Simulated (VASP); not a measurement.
Calculation: PBEsol GGA, VASP's PBE PAW potentials (set 64) (plane waves; VASP 6.6.1). For the first row: Run with 520 eV cut-off, 16×16×16 Γ-centred mesh, tetrahedra with Blöchl corrections, potentials Ta_pv C.

```
system                                                     energy (eV/atom)
---------------------------------------------------------  ----------------
TaC (relaxed from the NbAs structure, space group I4_1md)          -11.3786
Ta (bcc)                                                           -12.5464
C (graphite)                                                        -9.6457
```

The references are the elements' solids at the same level; no temperature or zero-point terms are added.   Without a dispersion term in the relaxation, distances and binding between the weakly bound layers, chains or molecules are unreliable, and so is what depends on them.

Task: What is the formation energy per atom of TaC in this hypothetical I4_1md structure (real TaC has the rock-salt structure, which is not the one computed here)?

Result: The references average (2×(-12.5464) + 2×(-9.6457))/4 = -11.0960 eV, so the formation energy is -11.3786 − (-11.0960) = -0.283 eV/atom.
